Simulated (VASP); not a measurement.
Computed with PBE GGA, VASP's PBE PAW potentials (set 64) (plane waves; VASP 6.6.1).

Input for VASP

**INCAR**
```
# general
SYSTEM  = SrCl2
PREC    = Accurate
ENCUT   = 525
LREAL   = F
LASPH   = T

# electronic loop
EDIFF   = 1E-6   # SCF stop (eV)
NELM    = 100   # most electronic steps
ALGO    = Normal   # blocked Davidson
LMAXMIX = 4   # l cut-off of mixed one-centre charges

# smearing
ISMEAR  = 0   # Gaussian
SIGMA   = 0.01

# functional
GGA     = PE   # PBE

# ions
ISIF    = 2

# output
LWAVE   = F
LCHARG  = F
```

**POSCAR**
```
SrCl2
1
    0.0000000000     3.5672900000     3.5672900000
    3.5672900000     0.0000000000     3.5672900000
    3.5672900000     3.5672900000     0.0000000000
Sr Cl
1 2
Direct
  0.0000000000   0.0000000000   0.0000000000
  0.7500000000   0.7500000000   0.7500000000
  0.2500000000   0.2500000000   0.2500000000
```

File KPOINTS:
```
Regular mesh
0
Gamma
  6 6 6
```

POTCAR, in this order: Sr_sv Cl (PBE.64 set). Program: vasp_std.

The run wrote:

### OSZICAR
```
       N       E                     dE             d eps       ncg     rms          rms(c)
DAV:   1     0.151339071743E+03    0.15134E+03   -0.11479E+04   512   0.134E+03
DAV:   2    -0.361870677014E+01   -0.15496E+03   -0.15075E+03   688   0.249E+02
DAV:   3    -0.127137206553E+02   -0.90950E+01   -0.90876E+01   664   0.646E+01
DAV:   4    -0.130842763933E+02   -0.37056E+00   -0.37049E+00   936   0.103E+01
DAV:   5    -0.130863675588E+02   -0.20912E-02   -0.20911E-02   712   0.750E-01    0.112E+01
DAV:   6    -0.127610895758E+02    0.32528E+00   -0.89045E-01   712   0.528E+00    0.742E+00
DAV:   7    -0.127684301788E+02   -0.73406E-02   -0.44481E-01   808   0.410E+00    0.221E+00
DAV:   8    -0.127770554505E+02   -0.86253E-02   -0.57498E-02   656   0.149E+00    0.312E-01
DAV:   9    -0.127786112748E+02   -0.15558E-02   -0.28603E-03   744   0.311E-01    0.116E-01
DAV:  10    -0.127799734711E+02   -0.13622E-02   -0.11336E-03   592   0.226E-01    0.295E-02
DAV:  11    -0.127800534184E+02   -0.79947E-04   -0.10163E-04   800   0.579E-02    0.356E-02
DAV:  12    -0.127800642197E+02   -0.10801E-04   -0.12307E-05   648   0.209E-02    0.127E-02
DAV:  13    -0.127800675418E+02   -0.33221E-05   -0.97710E-06   648   0.170E-02    0.319E-03
DAV:  14    -0.127800674528E+02    0.88948E-07   -0.27007E-07   584   0.378E-03
   1 F= -.12780067E+02 E0= -.12780067E+02  d E =-.261012E-61
```

File OUTCAR:
```
------------------------ aborting loop because EDIFF is reached ----------------------------------------
  FORCE on cell =-STRESS in cart. coord.  units (eV):
  Direction    XX          YY          ZZ          XY          YZ          ZX
  --------------------------------------------------------------------------------------
  Total       -0.6577357     -0.6577357     -0.6577357     -0.0000000     -0.0000000      0.0000000
  in kB      -11.6069143    -11.6069143    -11.6069143     -0.0000000     -0.0000000      0.0000000
  external PRESSURE =     -11.6069143 kB  Pullay stress =       0.0000000 kB
  volume of cell :       90.79
      direct lattice vectors                 reciprocal lattice vectors
     0.000000000  3.567290000  3.567290000    -0.140162420  0.140162420  0.140162420
     3.567290000  0.000000000  3.567290000     0.140162420 -0.140162420  0.140162420
     3.567290000  3.567290000  0.000000000     0.140162420  0.140162420 -0.140162420
 POSITION                                       TOTAL-FORCE (eV/Angst)
 -----------------------------------------------------------------------------------
      0.00000      0.00000      0.00000         0.000000      0.000000      0.000000
      5.35093      5.35093      5.35093        -0.000000     -0.000000     -0.000000
      1.78364      1.78364      1.78364         0.000000      0.000000      0.000000
 -----------------------------------------------------------------------------------
    total drift:                               -0.000000     -0.000000      0.000000
  FREE ENERGIE OF THE ION-ELECTRON SYSTEM (eV)
  ---------------------------------------------------
  free  energy   TOTEN  =       -12.7800674528 eV

  energy  without entropy=      -12.7800674528  energy(sigma->0) =      -12.78006745
```
(Selected blocks of OUTCAR.)

The structure comes from a computed database's SrCl2 entry; how it stands against other phases isn't given here. The cell was scaled from that entry's and not relaxed at this level; the negative pressure shows that it is stretched and would shrink if relaxed. The run is one of a series of settings (ENCUT = 525 against the base run), some of them coarse on purpose.
